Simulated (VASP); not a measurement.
# Quasiparticle energies of CdS (Greenockite) in VASP, part 2 of 4

Wanted: how far GW moves the Kohn-Sham levels of CdS (Greenockite). The cell is of the wurtzite type, one of the forms listed for this formula, which need not be the common one. The start is a cell from a database of measured crystal structures.

VASP 6.6.1, plane waves and PAW; the level of theory is named at each step.

So far. Step 2 (Relaxation): At LDA, with these data sets, the largest force is down to 0.0011 eV/Å.

The database entry behind the starting cell differs from later determinations by our own check (about 0.35 % long), so it need not match the best structure at ambient conditions.

## (3) Ground state

This step: LDA; plane waves and PAW (Cd_GW, S_GW) (VASP 6.6.1).

The orbitals come from a self-consistent LDA run with a tight EDIFF and a narrow smearing. KPOINTS_OPT adds the bands along a path, which shows whether the mesh holds the band edges.

File INCAR:

```
SYSTEM = CdS
PREC = Accurate
ENCUT = 300
EDIFF = 1E-08
NELM = 100
ISMEAR = 0
SIGMA = 0.01
LREAL = .FALSE.
ALGO = Normal
GGA = CA
NBANDS = 24
LORBIT = 11
LWAVE = .TRUE.
LCHARG = .FALSE.
KPAR = 2
```

File POSCAR:

```
CdS
1.0
    4.1500000000      0.0000000000      0.0000000000
   -2.0750000000      3.5940054257      0.0000000000
    0.0000000000      0.0000000000      6.7370000000
Cd S
2 2
Direct
    0.6666666667      0.3333333333      0.4990251040
    0.3333333333      0.6666666667      0.9990251040
    0.6666666667      0.3333333333      0.8759748960
    0.3333333333      0.6666666667      0.3759748960
```

File KPOINTS:

```
Automatic mesh
0
Gamma
3 3 2
0 0 0
```

File KPOINTS_OPT:

```
Line mode
12
Line-mode
Reciprocal
  0.00000000   0.00000000   0.00000000 GAMMA
  0.50000000   0.00000000   0.00000000 M

  0.50000000   0.00000000   0.00000000 M
  0.33333333   0.33333333   0.00000000 K

  0.33333333   0.33333333   0.00000000 K
  0.00000000   0.00000000   0.00000000 GAMMA

  0.00000000   0.00000000   0.00000000 GAMMA
  0.00000000   0.00000000   0.50000000 A

  0.00000000   0.00000000   0.50000000 A
  0.50000000   0.00000000   0.50000000 L

  0.50000000   0.00000000   0.50000000 L
  0.33333333   0.33333333   0.50000000 H

  0.33333333   0.33333333   0.50000000 H
  0.00000000   0.00000000   0.50000000 A

  0.50000000   0.00000000   0.50000000 L
  0.50000000   0.00000000   0.00000000 M

  0.33333333   0.33333333   0.00000000 K
  0.33333333   0.33333333   0.50000000 H
```

PAW data sets: Cd_GW and S_GW (LDA family, release 64).

Run with:

```sh
mpirun -np 4 vasp_std
```

Output:

```text
[banner, memory and clock lines left out]
running    4 mpi-ranks, on    1 nodes
 distrk:  each k-point on    2 cores,    2 groups
 distr:  one band on    1 cores,    2 groups

 POSCAR found type information on POSCAR CdS
 POSCAR found :  2 types and       4 ions
 LDA part: xc-table for (Slater(with rela. corr.)+CA(PZ))
 , standard interpolation
 POSCAR, INCAR and KPOINTS ok, starting setup
 FFT: planning ... GRIDC
 FFT: planning ... GRID_SOFT
 FFT: planning ... GRID
 WAVECAR not read
 entering main loop
       N       E                     dE             d eps       ncg     rms          rms(c)
DAV:   1     0.181007829645E+03    0.18101E+03   -0.13191E+04   312   0.920E+02
DAV:   2    -0.453774471228E+01   -0.18555E+03   -0.18057E+03   416   0.321E+02
DAV:   3    -0.152207712730E+02   -0.10683E+02   -0.10615E+02   416   0.737E+01
DAV:   4    -0.157826555187E+02   -0.56188E+00   -0.56163E+00   488   0.173E+01
DAV:   5    -0.158003571309E+02   -0.17702E-01   -0.17701E-01   456   0.269E+00    0.100E+01
DAV:   6    -0.147461949764E+02    0.10542E+01   -0.19303E+00   376   0.148E+01    0.796E+00
DAV:   7    -0.147025981467E+02    0.43597E-01   -0.89613E-01   336   0.546E+00    0.271E+00
DAV:   8    -0.146863028679E+02    0.16295E-01   -0.11243E-01   384   0.295E+00    0.494E-01
DAV:   9    -0.146830968163E+02    0.32061E-02   -0.19291E-02   408   0.167E+00    0.641E-02
DAV:  10    -0.146830234328E+02    0.73383E-04   -0.16346E-03   432   0.431E-01    0.319E-02
DAV:  11    -0.146830588765E+02   -0.35444E-04   -0.24342E-04   464   0.112E-01    0.966E-03
DAV:  12    -0.146830568344E+02    0.20421E-05   -0.39239E-05   424   0.540E-02    0.758E-03
DAV:  13    -0.146830557835E+02    0.10509E-05   -0.94452E-06   392   0.333E-02    0.169E-03
DAV:  14    -0.146830558433E+02   -0.59784E-07   -0.71691E-07   408   0.558E-03    0.692E-04
DAV:  15    -0.146830558213E+02    0.22015E-07   -0.12902E-07   488   0.318E-03    0.119E-04
DAV:  16    -0.146830558225E+02   -0.11805E-08   -0.13950E-08   280   0.949E-04
   1 F= -.14683056E+02 E0= -.14683056E+02  d E =-.257190E-14
 Start KPOINTS_OPT (optional k-point list driver)
k-point batch [1-6\108]
       N       E                     dE             ncg
DAV:   1     0.407645818424E+03   -0.53140E+03      312
DAV:   2    -0.704064531125E+03   -0.11117E+04      424
DAV:   3    -0.764202295637E+03   -0.60138E+02      424
DAV:   4    -0.766853642122E+03   -0.26513E+01      496
DAV:   5    -0.766930977970E+03   -0.77336E-01      440
DAV:   6    -0.766936339545E+03   -0.53616E-02      536
DAV:   7    -0.766936411279E+03   -0.71733E-04      448
DAV:   8    -0.766936416217E+03   -0.49380E-05      512
DAV:   9    -0.766936416588E+03   -0.37079E-06      408
DAV:  10    -0.766936416633E+03   -0.45621E-07      312
DAV:  11    -0.766936416634E+03   -0.85856E-09      288
[...]
k-point batch [103-108\108]
       N       E                     dE             ncg
DAV:   1     0.295253681319E+03   -0.50832E+04      296
DAV:   2    -0.770252032534E+03   -0.10655E+04      384
DAV:   3    -0.832992926345E+03   -0.62741E+02      472
DAV:   4    -0.835048810617E+03   -0.20559E+01      408
DAV:   5    -0.835167873980E+03   -0.11906E+00      488
DAV:   6    -0.835174906603E+03   -0.70326E-02      448
DAV:   7    -0.835175198120E+03   -0.29152E-03      488
DAV:   8    -0.835175224509E+03   -0.26390E-04      432
DAV:   9    -0.835175227275E+03   -0.27660E-05      488
DAV:  10    -0.835175227592E+03   -0.31649E-06      312
DAV:  11    -0.835175227626E+03   -0.33800E-07      304
DAV:  12    -0.835175227630E+03   -0.39438E-08      200
 writing wavefunctions
```

Wall time 41 s (4 MPI ranks of AMD EPYC 7R43, shared host); peak memory 0.49 GiB.

Parts of OUTCAR (step 3):

```text
 Found      6 irreducible k-points:

   k-points           NKPTS =      6   k-points in BZ     NKDIM =      6   number of bands    NBANDS=     24

   dimension x,y,z NGX =    24 NGY =   24 NGZ =   40
   dimension x,y,z NGXF=    48 NGYF=   48 NGZF=   80

   ENCUT  =  300.0 eV  22.05 Ry    4.70 a.u.   5.86  5.86  9.51*2*pi/ulx,y,z

   NELECT =      36.0000    total number of electrons

 E-fermi :   2.3987

 k-point     1 :       0.0000    0.0000    0.0000
  band No.  band energies     occupation
    ...
     14       1.5798      2.00000
     15       1.5798      2.00000
     16       2.2986      2.00000
     17       2.3475      2.00000
     18       2.3475      2.00000
     19       3.2497      0.00000
     20       4.8434      0.00000
     21       8.5838      0.00000
     22       8.5838      0.00000
     23       8.9100      0.00000
    ...

 k-point     2 :       0.3333    0.0000    0.0000
  band No.  band energies     occupation
    ...
     14      -0.6796      2.00000
     15      -0.2497      2.00000
     16       0.6999      2.00000
     17       1.5054      2.00000
     18       1.7701      2.00000
     19       5.5374      0.00000
     20       6.0900      0.00000
     21       7.4804      0.00000
     22       8.3124      0.00000
     23       9.2257      0.00000
    ...

  Total       -1.7126212     -1.7126212     -2.1918726      0.0000000      0.0000000      0.0000000
  in kB      -27.3072845    -27.3072845    -34.9488208      0.0000000      0.0000000      0.0000000
  external PRESSURE =     -29.8544632 kB  Pullay stress =       0.0000000 kB

  energy-cutoff  :      300.00
  volume of cell :      100.48
      direct lattice vectors                 reciprocal lattice vectors
     4.150000000  0.000000000  0.000000000     0.240963855  0.139120547  0.000000000
    -2.075000000  3.594005426  0.000000000     0.000000000  0.278241094  0.000000000
     0.000000000  0.000000000  6.737000000     0.000000000  0.000000000  0.148434021

 POSITION                                       TOTAL-FORCE (eV/Angst)
 -----------------------------------------------------------------------------------
      2.07500      1.19800      3.36193         0.000000      0.000000      0.049513
     -0.00000      2.39600      6.73043         0.000000     -0.000000      0.049513
      2.07500      1.19800      5.90144         0.000000     -0.000000     -0.049513
     -0.00000      2.39600      2.53294        -0.000000      0.000000     -0.049513
 -----------------------------------------------------------------------------------
    total drift:                               -0.000000     -0.000000      0.000255

  FREE ENERGIE OF THE ION-ELECTRON SYSTEM (eV)
  ---------------------------------------------------
  free  energy   TOTEN  =       -14.6830558225 eV

  energy  without entropy=      -14.6830558225  energy(sigma->0) =      -14.68305582

 total charge
# of ion       s       p       d       f       tot
--------------------------------------------------
    1        0.499   0.427   9.695   0.023  10.645
    2        0.499   0.427   9.695   0.023  10.645
    3        1.308   2.357   0.023   0.000   3.688
    4        1.308   2.357   0.023   0.000   3.688
--------------------------------------------------
tot          3.614   5.568  19.438   0.046  28.667

[... 3 parts as in an earlier step ...]

[... 7 further parts left out ...]
```

Numbers from this step:

```yaml
free_energy_toten: -14.68 eV
fermi_energy: 2.399 eV
pressure: -2.985 GPa
least_gap_on_mesh_and_path: 0.9022 eV
least_direct_gap_on_mesh_and_path: 0.9022 eV
```

The highest empty bands on the path are converged less tightly, to about 0.1 eV. The electronic bands at the labelled points (eV, zero at the valence-band top; v1 is the highest filled band, c1 the lowest empty one):

```
          point     v4     v3     v2     v1    c1    c2    c3    c4
              Γ  -0.77  -0.05   0.00   0.00  0.90  2.50  6.24  6.24
0.45 of the way  -1.82  -1.30  -0.43  -0.33  2.59  3.70  5.29  6.27
              M  -2.69  -1.90  -1.33  -0.77  3.48  3.62  4.88  6.15
0.45 of the way  -2.71  -2.20  -1.45  -1.18  4.02  4.36  4.73  6.16
              K  -3.15  -1.88  -1.88  -1.67  4.41  4.90  4.90  6.88
0.45 of the way  -2.58  -1.87  -0.80  -0.73  3.39  4.44  5.34  5.41
              Γ  -0.77  -0.05   0.00   0.00  0.90  2.50  6.24  6.24
0.45 of the way  -0.68  -0.68  -0.10  -0.10  1.74  2.56  6.12  6.30
              A  -0.40  -0.40  -0.40  -0.40  2.58  2.58  5.91  5.91
0.55 of the way  -1.38  -1.38  -0.98  -0.98  3.56  3.56  5.18  5.18
              L  -1.37  -1.37  -1.34  -1.34  3.22  3.22  5.15  5.15
0.45 of the way  -1.93  -1.93  -1.19  -1.19  3.70  3.70  5.43  5.43
              H  -2.48  -2.48  -1.13  -1.13  4.16  4.16  5.86  5.86
0.45 of the way  -1.46  -1.46  -1.27  -1.27  3.95  3.95  5.23  5.23
              A  -0.40  -0.40  -0.40  -0.40  2.58  2.58  5.91  5.92
      jump to L  -1.37  -1.37  -1.34  -1.34  3.22  3.22  5.15  5.15
0.55 of the way  -2.25  -1.77  -1.15  -0.92  3.10  3.65  5.31  5.48
              M  -2.69  -1.90  -1.33  -0.77  3.48  3.62  4.88  6.15
      jump to K  -3.15  -1.88  -1.88  -1.67  4.41  4.90  4.90  6.88
0.45 of the way  -2.99  -1.89  -1.55  -1.55  4.62  4.62  4.78  6.56
              H  -2.48  -2.48  -1.13  -1.13  4.16  4.16  5.86  5.86
```

Of the projections kept (Cd, S), the largest for each band there, as a share of the weight inside these atoms' spheres; weight between the spheres isn't counted:

```
point      v4      v3      v2      v1       c1       c2       c3       c4
    Γ  S 0.74  S 0.78  S 0.77  S 0.77  Cd 0.56  Cd 0.69  Cd 0.77  Cd 0.77
    M  S 0.67  S 0.74  S 0.70  S 0.75  Cd 0.56  Cd 0.72  Cd 0.50   S 0.60
    K  S 0.70  S 0.69  S 0.69  S 0.69  Cd 0.68   S 0.52   S 0.52   S 0.73
    Γ  S 0.74  S 0.78  S 0.77  S 0.77  Cd 0.56  Cd 0.69  Cd 0.77  Cd 0.77
    A  S 0.75  S 0.75  S 0.75  S 0.75  Cd 0.54  Cd 0.54   S 0.51   S 0.51
    L  S 0.73  S 0.73  S 0.73  S 0.73  Cd 0.66  Cd 0.66  Cd 0.64  Cd 0.64
```

The cell has a gap of 0.902 eV on mesh and path and a pressure of -3.0 GPa, which holds the misfit of the given cell and coordinates with this functional, and any error of cutoff, mesh and data sets. Spin-orbit coupling is left out, which can shift or reorder these edges.

## (4) Empty bands

ALGO = Exact makes the empty bands from the converged ground state in one step. LOPTICS writes the k-derivatives of the orbitals (WAVEDER), which give the long-wavelength limit of the screening.

File INCAR:

```
SYSTEM = CdS
PREC = Accurate
ENCUT = 300
ISMEAR = 0
SIGMA = 0.01
LREAL = .FALSE.
GGA = CA
NBANDS = 420
ALGO = Exact
NELM = 1
LWAVE = .TRUE.
LCHARG = .FALSE.
LOPTICS = .TRUE.
NEDOS = 1000
CSHIFT = 0.1
```

POSCAR is that of step 3.

KPOINTS is that of step 3.

Run with:

```sh
mpirun -np 4 vasp_std
```

Output:

```text
[banner, memory and clock lines left out]
running    4 mpi-ranks, on    1 nodes
 distrk:  each k-point on    4 cores,    1 groups
 distr:  one band on    1 cores,    4 groups

 POSCAR found type information on POSCAR CdS
 POSCAR found :  2 types and       4 ions
 LDA part: xc-table for (Slater(with rela. corr.)+CA(PZ))
 , standard interpolation
 found WAVECAR, reading the header
  number of bands has changed, file:    24 present:   420
  trying to continue reading WAVECAR, but it might fail
 POSCAR, INCAR and KPOINTS ok, starting setup
 FFT: planning ... GRIDC
 FFT: planning ... GRID_SOFT
 FFT: planning ... GRID
 reading WAVECAR
 random initialization beyond band           24
 the WAVECAR file was read successfully
 initial charge from wavefunction
 entering main loop
       N       E                     dE             d eps       ncg     rms          rms(c)
DIA:   1    -0.146830558235E+02   -0.14683E+02    0.00000E+00     0   0.000E+00
   1 F= -.14683056E+02 E0= -.14683056E+02  d E =-.334284E-18
 writing wavefunctions
 optical routines
 imaginary and real dielectric function
 recalculating local potential from charge density
 direction            1
 direction            2
 direction            3
```

It took 15 s on 4 MPI ranks; peak memory 0.68 GiB; 55 s of CPU time.

Parts of OUTCAR (step 4):

```text
 Found      6 irreducible k-points:

   k-points           NKPTS =      6   k-points in BZ     NKDIM =      6   number of bands    NBANDS=    420

   NELECT =      36.0000    total number of electrons

 E-fermi :   2.4068

 k-point     2 :       0.3333    0.0000    0.0000
  band No.  band energies     occupation
    ...
     14      -0.6796      2.00000
     15      -0.2497      2.00000
     16       0.6999      2.00000
     17       1.5054      2.00000
     18       1.7702      2.00000
     19       5.5374      0.00000
     20       6.0900      0.00000
     21       7.4804      0.00000
     22       8.3124      0.00000
     23       9.2257      0.00000
    ...

 k-point     3 :       0.3333    0.3333    0.0000
  band No.  band energies     occupation
    ...
     14      -1.4212      2.00000
     15      -0.8024      2.00000
     16       0.4671      2.00000
     17       0.4671      2.00000
     18       0.6738      2.00000
     19       6.7620      0.00000
     20       7.2434      0.00000
     21       7.2434      0.00000
     22       9.2310      0.00000
     23       9.5279      0.00000
    ...

  Total       -1.7113588     -1.7113588     -2.1905927      0.0000000      0.0000000      0.0000000
  in kB      -27.2871567    -27.2871567    -34.9284119      0.0000000      0.0000000      0.0000000
  external PRESSURE =     -29.8342418 kB  Pullay stress =       0.0000000 kB

 POSITION                                       TOTAL-FORCE (eV/Angst)
 -----------------------------------------------------------------------------------
      2.07500      1.19800      3.36193         0.000000      0.000000      0.049558
     -0.00000      2.39600      6.73043         0.000000     -0.000000      0.049558
      2.07500      1.19800      5.90144         0.000000     -0.000000     -0.049558
     -0.00000      2.39600      2.53294        -0.000000      0.000000     -0.049558
 -----------------------------------------------------------------------------------
    total drift:                               -0.000000     -0.000000      0.000475

  FREE ENERGIE OF THE ION-ELECTRON SYSTEM (eV)
  ---------------------------------------------------
  free  energy   TOTEN  =       -14.6830558235 eV

  energy  without entropy=      -14.6830558235  energy(sigma->0) =      -14.68305582

 plasma frequency squared (from intraband transitions) (eV^2)
  --------------------------------------------------------------------------------------
       0.000       0.000       0.000
       0.000       0.000       0.000
       0.000       0.000       0.000

[... 11 parts as in an earlier step ...]

[... 2 further parts left out ...]
```

The gap is read on the k-mesh alone, so it is an upper bound where the band edges lie off the mesh, and a coarse mesh can show a gap where there is none.

A gap read on the k-mesh alone can miss the band edges.

Numbers from this step:

- gap on the k-mesh: 0.9022 eV
- least direct gap on the k-mesh: 0.9022 eV

WAVECAR now holds 420 bands for 36 electrons. Its independent-particle dielectric tensor has xx, yy, zz = 23.8, 23.8, 21.4 on this mesh. It isn't tested for convergence in mesh or bands and lacks local fields, and at a small direct gap a coarse mesh makes it too large, which overscreens the GW step.

(Part 2 of 4 ends here.)

[Lines on the potential files, build, host, timing and source positions are cut from VASP's logs without a mark.]

[Logs are printed without paths, hosts, clocks, repeated set-up lines and the standing remarks that a program may print on its own settings, such as how far it seeks lower states.]

[Hosts, paths, dates, database ids (printed as entryN), source tags and the programs' standing remarks are cut or masked in the printed files.]

[Pressures printed for these runs are not shown converged in the cutoff: they can be off by several GPa and have the wrong sign.]

[In band tables of VASP the shares of atoms and orbitals are scaled to a sum of 1 inside the atoms' spheres.]
